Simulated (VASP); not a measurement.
A convergence study with VASP on HfO2 (fluorite): a few settings are varied, all else stays as given below, so the limit is that of these other settings.

```
HfO2
1.0
    0.00000     2.54000     2.54000
    2.54000     0.00000     2.54000
    2.54000     2.54000     0.00000
Hf O
1 2
Cartesian
  0.00000   0.00000   0.00000
  1.27000   1.27000   1.27000
  3.81000   3.81000   3.81000
```

All values below come from PBEsol GGA, VASP's PBE PAW potentials (set 64) (plane waves; VASP). The last row used: 700 eV cut-off, 14×14×14 Γ-centred mesh, second-order Methfessel-Paxton smearing of 0.40 eV, potentials Hf_pv O.

Unless said otherwise, spin-orbit coupling is left out, though it shifts the bands of the heavy elements here. Gaps are read on the run's mesh, which can miss a band edge.

```tsv
setting	E (eV/atom)	pressure (GPa)	gap on the mesh (eV)	irreducible k-points
ISMEAR = -1, SIGMA = 0.01, 4×4×4 mesh	-10.5384	-9.21	3.659	8
ISMEAR = -1, SIGMA = 0.1, 4×4×4 mesh	-10.5384	-9.21	3.659	8
ISMEAR = 0, SIGMA = 0.01, 4×4×4 mesh	-10.5384	-9.21	3.659	8
ISMEAR = 0, SIGMA = 0.2, 4×4×4 mesh	-10.5384	-9.21	3.659	8
ISMEAR = 1, SIGMA = 0.05, 4×4×4 mesh	-10.5384	-9.21	3.659	8
ISMEAR = 1, SIGMA = 0.2, 4×4×4 mesh	-10.5383	-9.21	3.659	8
ISMEAR = 2, SIGMA = 0.05, 4×4×4 mesh	-10.5384	-9.21	3.659	8
ISMEAR = 2, SIGMA = 0.2, 4×4×4 mesh	-10.5383	-9.21	3.659	8
ISMEAR = -1, SIGMA = 0.01, 8×8×8 mesh	-10.5388	-9.19	3.659	29
ISMEAR = -1, SIGMA = 0.2, 8×8×8 mesh	-10.5388	-9.19	3.659	29
ISMEAR = 0, SIGMA = 0.01, 8×8×8 mesh	-10.5388	-9.19	3.659	29
ISMEAR = 0, SIGMA = 0.4, 8×8×8 mesh	-10.5388	-9.19	3.659	29
ISMEAR = 1, SIGMA = 0.05, 8×8×8 mesh	-10.5388	-9.19	3.659	29
ISMEAR = 1, SIGMA = 0.4, 8×8×8 mesh	-10.5391	-9.22	3.661	29
ISMEAR = 2, SIGMA = 0.05, 8×8×8 mesh	-10.5388	-9.19	3.659	29
ISMEAR = 2, SIGMA = 0.4, 8×8×8 mesh	-10.5388	-9.20	3.659	29
ISMEAR = -1, SIGMA = 0.05, 14×14×14 mesh	-10.5388	-9.19	3.659	104
ISMEAR = -1, SIGMA = 0.2, 14×14×14 mesh	-10.5388	-9.19	3.659	104
ISMEAR = 0, SIGMA = 0.1, 14×14×14 mesh	-10.5388	-9.19	3.659	104
ISMEAR = 0, SIGMA = 0.4, 14×14×14 mesh	-10.5388	-9.19	3.659	104
ISMEAR = 1, SIGMA = 0.1, 14×14×14 mesh	-10.5388	-9.19	3.659	104
ISMEAR = 1, SIGMA = 0.4, 14×14×14 mesh	…	-9.21	3.661	104
ISMEAR = 2, SIGMA = 0.1, 14×14×14 mesh	-10.5388	-9.19	3.659	104
ISMEAR = 2, SIGMA = 0.4, 14×14×14 mesh	-10.5386	-9.20	3.659	104
```

Task: Fill in the missing entries.

Result: 
- ISMEAR = 1, SIGMA = 0.4, 14×14×14 mesh, E (eV/atom): -10.5389

Left out are rungs that failed or repeat a setting and relaxations that didn't move; long series are thinned to 24 rows.

The compound is HfO2 in the fluorite structure, the high-temperature cubic form, which is unstable at 0 K; the monoclinic form is the stable one. The cell was not relaxed at this level.
